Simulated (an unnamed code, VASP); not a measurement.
# InAsH2 (honeycomb InAs sheet capped with H on both sides): VASP beside the unnamed code, part 2 of 2

One calculation is typed for both programs; each brings its own data sets. How far apart do they land? Of the first pair: The structure shown is the start of the unnamed-code relaxation below; VASP solves that cell, so the two are compared at the walk's first step.

VASP 6.6.1 and the unnamed code.

So far. Step 4 (Differences): The forces differ by 40 meV/Å r.m.s., which is 18.9 % of the r.m.s. force of 0.210 eV/Å (both taken over all components). Where the cell holds vacuum, a pressure given here is an average over it and none of the material. Step 6 (unnamed code: relaxation, PBE): This is the run of step 2 again, met here at its other cell.

### Step 7. VASP: single point, PBE, cell relaxed in part, pair 2

Level of this step: PBE; plane waves and PAW (In_d, As, H) (VASP).

The same cell, functional, mesh and smearing now go to VASP, with its own data sets.

INCAR reads:

```
SYSTEM = InAsH2
PREC = Accurate
ENCUT = 500
EDIFF = 1E-06
NELM = 120
ISMEAR = -1
SIGMA = 0.05
LREAL = .FALSE.
ALGO = Normal
GGA = PE
NBANDS = 16
LORBIT = 11
LWAVE = .FALSE.
LCHARG = .FALSE.
ISIF = 2
LASPH = .TRUE.
GGA_COMPAT = .FALSE.
EFERMI = MIDGAP
```

POSCAR reads:

```
InAsH2
1.0
    4.4115876296     -0.0000002757      0.0000000000
   -2.2057935761      3.8205470961      0.0000000000
    0.0000000000      0.0000000000     16.8300000000
In As H
1 1 2
Direct
    0.3333333333      0.6666666667      0.5215208711
    0.6666666666      0.3333333334      0.4720266390
    0.3333333333      0.6666666667      0.6248443689
    0.6666666666      0.3333333334      0.3816081210
```

KPOINTS reads:

```
Automatic mesh
0
Gamma
4 4 1
0 0 0
```

Potentials, in the order of the species: In_d, As and H (PBE family, release 64).

The run is started by

```sh
$ mpirun -np 1 vasp_std
```

Numbers of over 12 decimals in the logs are rounded to 6 here.

Log:

```text
[... set-up lines as in an earlier step ...]
 entering main loop
       N       E                     dE             d eps       ncg     rms          rms(c)
DAV:   1     0.120004144924E+03    0.12000E+03   -0.75584E+03   136   0.899E+02
DAV:   2    -0.314585787565E+01   -0.12315E+03   -0.12180E+03   160   0.221E+02
DAV:   3    -0.140588026420E+02   -0.10913E+02   -0.10890E+02   168   0.798E+01
DAV:   4    -0.143245460503E+02   -0.26574E+00   -0.26573E+00   152   0.175E+01
[...]
DAV:  22    -0.135957780922E+02   -0.31317E-05   -0.11267E-07   136   0.156E-03    0.521E-04
DAV:  23    -0.135957791132E+02   -0.10210E-05   -0.38034E-08   144   0.851E-04    0.792E-04
DAV:  24    -0.135957794871E+02   -0.37386E-06   -0.12258E-08   144   0.478E-04
   1 F= -.13595779E+02 E0= -.13595779E+02  d E =-.630747E-06
```

OUTCAR, selected parts (step 7):

```text
  Total       -0.0075897     -0.0075897      0.0448595      0.0000000      0.0000000     -0.0000000
  in kB       -0.0428675     -0.0428675      0.2533728      0.0000000      0.0000000     -0.0000000
  external PRESSURE =       0.0558792 kB  Pullay stress =       0.0000000 kB

 POSITION                                       TOTAL-FORCE (eV/Angst)
 -----------------------------------------------------------------------------------
      0.00000      2.54703      8.77720        -0.000000      0.000000      0.043945
      2.20579      1.27352      7.94421        -0.000000     -0.000000      0.025900
      0.00000      2.54703     10.51613         0.000000      0.000000     -0.013038
      2.20579      1.27352      6.42246        -0.000000     -0.000000     -0.056808
 -----------------------------------------------------------------------------------
    total drift:                                0.000000     -0.000000     -0.000011

  FREE ENERGIE OF THE ION-ELECTRON SYSTEM (eV)
  ---------------------------------------------------
  free  energy   TOTEN  =       -13.5957794871 eV

  energy  without entropy=      -13.5957788563  energy(sigma->0) =      -13.59577917

[... 1 part as in an earlier step ...]

[... 2 further parts left out ...]
[key lines of the parts left out:]
E-fermi :  -2.8102
```

### Step 8. Side by side

What differs besides the data sets and the points named for the pairs above, as far as they apply: the data sets hold 30 valence electrons in the unnamed code (on its default PAW (the set named soft_2) files) and 20 in VASP; the cutoff is 420 eV in the unnamed code and 500 eV in VASP; the unnamed code's pressure holds a Pulay correction, VASP's none. Total energies have different zeros and are not compared.

Both answers:

```
              quantity  unnamed  VASP  difference
        pressure (GPa)    0.00   0.01       -0.01
gap on the k mesh (eV)   1.292  1.287      +0.005
```

Forces (eV/Å; atoms numbered as in POSCAR):

```
atom       unnamed x, y, z          VASP x, y, z
 In1   0.000, 0.000, 0.023   0.000, 0.000, 0.044
 As2  0.000, 0.000, -0.044   0.000, 0.000, 0.026
  H3  0.000, 0.000, -0.004  0.000, 0.000, -0.013
  H4   0.000, 0.000, 0.025  0.000, 0.000, -0.057
```

The forces differ by 32 meV/Å r.m.s., which is 143.0 % of the r.m.s. force of 0.022 eV/Å (both taken over all components). A gap on the mesh is an upper bound, since the band edges may lie between its points. Where the cell holds vacuum, a pressure given here is an average over it and none of the material.

### Step 9. The unnamed code: relaxation, PBE

This run makes the geometry at which the two programs are then compared.

The structure compared here is the end of the unnamed-code relaxation.

input.yaml reads:

```yaml
crystal:
  lattice:
    - [4.4115876296, -2.757e-07, 0.0]
    - [-2.2057935761, 3.8205470961, 0.0]
    - [0.0, 0.0, 16.83]
  atoms:
    - { symbol: In, position: [0.3333333333, 0.6666666667, 0.5215208711] }
    - { symbol: As, position: [0.6666666667, 0.3333333333, 0.472026639] }
    - { symbol: H, position: [0.3333333333, 0.6666666667, 0.6248443689] }
    - { symbol: H, position: [0.6666666667, 0.3333333333, 0.381608121] }
kpoints:
  mp_grid: { grid: [6, 6, 1] }
scf:
  occupations: { method: fermi_dirac, width: 0.05 }
  max_iter: 100
hamiltonian:
  xc: pbe
relax:
  adjacent_minimum: "off"
  f_tol: 0.01
  max_steps: 60
  cell: { fix: [c, alpha, beta] }
```

The run is started by

```sh
$ dft run input.yaml --threads 4 --pin off --max-ram 10240MiB --backend cpu --events-out ev --progress --plain --runs-dir out
```

Log:

```text
[...]
Crystal: 4 atoms, lattice volume = 283.664 Å³
Basis set: ecut = 420 eV, 5559 PW (Γ), exchange–correlation on 60×60×240 points (8 copies of the dense FFT grid, shifted against one another)
Bands: 19, of which v1, the nominal top of the filled ones, is band 15 counted from 1 (14 counted from 0)
Symmetry: 6 space group operations
[...]
k-points: 7 of 36 (time reversal used)
[...]
--- Relaxed structure (3 steps of the walk, 2 accepted, 1 SCFs on fresh bases) ---
[...]
cell:  # Å, volume = 282.8135 Å³
    - [4.404968, -2.7524984942701765e-7, 0]
    - [-2.202484, 3.814814, 0]
    - [0, 0, 16.83]
  atoms:
    - { symbol: In, position: [0.333333, 0.666667, 0.521808] }
    - { symbol: As, position: [0.666667, 0.333333, 0.471707] }
    - { symbol: H, position: [0.333333, 0.666667, 0.625106] }
    - { symbol: H, position: [0.666667, 0.333333, 0.381379] }
[key lines of the parts left out:]
SCF converged after 5 iterations
Free energy (F): -10485.378693 eV
Fermi energy:    -2.121893 eV
P = ⅓ Tr σ = -0.0173 GPa (-0.173 kbar)
```

Run time: 2.9 s. Hardware: 4 threads of Intel Xeon Platinum 8488C (Sapphire Rapids), shared host; peak memory 0.58 GiB.

### Step 10. VASP: single point, PBE, cell relaxed in part, pair 3

The same cell, functional, mesh and smearing now go to VASP, with its own data sets.

INCAR is that of step 7.

POSCAR reads:

```
InAsH2
1.0
    4.4049676150     -0.0000002752      0.0000000000
   -2.2024835691      3.8148139950      0.0000000000
    0.0000000000      0.0000000000     16.8300000000
In As H
1 1 2
Direct
    0.3333333333      0.6666666667      0.5218076142
    0.6666666666      0.3333333334      0.4717074778
    0.3333333333      0.6666666667      0.6251061109
    0.6666666666      0.3333333334      0.3813787971
```

KPOINTS reads:

```
Automatic mesh
0
Gamma
6 6 1
0 0 0
```

The run is started by

```sh
$ mpirun -np 1 vasp_std
```

Log:

```text
[... set-up lines as in an earlier step ...]
 entering main loop
       N       E                     dE             d eps       ncg     rms          rms(c)
DAV:   1     0.127475248003E+03    0.12748E+03   -0.74161E+03   224   0.898E+02
DAV:   2    -0.258523054620E+01   -0.13006E+03   -0.12820E+03   256   0.226E+02
DAV:   3    -0.140589992803E+02   -0.11474E+02   -0.11438E+02   304   0.824E+01
DAV:   4    -0.143619202348E+02   -0.30292E+00   -0.30280E+00   296   0.189E+01
[...]
DAV:  21    -0.136456305499E+02   -0.73967E-05   -0.27855E-07   264   0.203E-03    0.275E-03
DAV:  22    -0.136456338301E+02   -0.32803E-05   -0.11426E-07   224   0.149E-03    0.558E-04
DAV:  23    -0.136456348087E+02   -0.97856E-06   -0.36260E-08   264   0.880E-04
   1 F= -.13645635E+02 E0= -.13645635E+02  d E =-.209894E-06
```

Hardware: 1 MPI rank of Intel Xeon 6975P-C (Granite Rapids), shared host.

From OUTCAR (step 10):

```text
  Total       -0.0612833     -0.0612833      0.0703757     -0.0000000      0.0000000     -0.0000000
  in kB       -0.3471782     -0.3471782      0.3986878     -0.0000000      0.0000000     -0.0000000
  external PRESSURE =      -0.0985562 kB  Pullay stress =       0.0000000 kB

 POSITION                                       TOTAL-FORCE (eV/Angst)
 -----------------------------------------------------------------------------------
      0.00000      2.54321      8.78202         0.000000     -0.000000      0.014739
      2.20248      1.27160      7.93884        -0.000000      0.000000      0.076526
      0.00000      2.54321     10.52054         0.000000     -0.000000     -0.008844
      2.20248      1.27160      6.41861         0.000000     -0.000000     -0.082421
 -----------------------------------------------------------------------------------
    total drift:                                0.000000     -0.000000      0.000241

  FREE ENERGIE OF THE ION-ELECTRON SYSTEM (eV)
  ---------------------------------------------------
  free  energy   TOTEN  =       -13.6456348087 eV

  energy  without entropy=      -13.6456345988  energy(sigma->0) =      -13.64563470

[... 3 further parts left out ...]
[key lines of the parts left out:]
E-fermi :  -2.7980
```

### Step 11. Comparison

What differs besides the data sets and the points named for the pairs above, as far as they apply: the data sets hold 30 valence electrons in the unnamed code (on its default PAW (the set named soft_2) files) and 20 in VASP. Total energies have different zeros and are not compared.

Compared:

```csv
quantity,unnamed code,VASP,difference
pressure (GPa),-0.02,-0.01,-0.01
gap on the k mesh (eV),1.323,1.319,+0.004
```

Forces (eV/Å; atoms numbered as in POSCAR):

```
atom       unnamed x, y, z          VASP x, y, z
 In1  0.000, 0.000, -0.006   0.000, 0.000, 0.015
 As2   0.000, 0.000, 0.004   0.000, 0.000, 0.077
  H3   0.000, 0.000, 0.001  0.000, 0.000, -0.009
  H4   0.000, 0.000, 0.001  0.000, 0.000, -0.082
```

The forces differ by 33 meV/Å r.m.s., where the r.m.s. force is 0.002 eV/Å in the unnamed code and 0.033 eV/Å in VASP: the atoms lie near their places of rest in the unnamed code, so a percentage would say little (all taken over all components). A gap on the mesh is an upper bound, since the band edges may lie between its points. Where the cell holds vacuum, a pressure given here is an average over it and none of the material.

### Step 12. Summary of results

- r.m.s. force difference (single point, PBE, start cell, pair 1): 19 % of the r.m.s. force
- r.m.s. force difference (single point, PBE, cell relaxed in part, pair 2): 32 meV/Å
- r.m.s. force difference (single point, PBE, cell relaxed in part, pair 3): 33 meV/Å

The r.m.s. force difference is 19 % of the r.m.s. force (single point, PBE, start cell, pair 1), beyond the 3 % picked in this series as the mark of a large difference. The data sets hold unlike numbers of valence electrons (30 in the unnamed code and 20 in VASP), so part of the differences may come from the potentials. Single point, PBE, start cell, pair 1, VASP with the data sets In_d, As_d and H and a cutoff of 520 eV: r.m.s. force difference goes from 40 to 22 meV/Å. What causes the difference of the single point, PBE, cell relaxed in part, pair 2 pair stays open here. What causes the difference of the single point, PBE, cell relaxed in part, pair 3 pair stays open here. 1 further pair of this series is not shown here. Such differences can come from data sets, numerical settings and the points named under the comparisons, not from the functional's error against experiment.

[Lines on the potential files, build, host, timing and source positions are cut from VASP's logs without a mark.]

[Logs are printed without paths, hosts, clocks, repeated set-up lines and the standing remarks that a program may print on its own settings, such as how far it seeks lower states.]

[Hosts, paths, dates, database ids (printed as entryN), source tags and the programs' standing remarks are cut or masked in the printed files.]

[VASP runs that did not converge can be left out without a line of their own.]
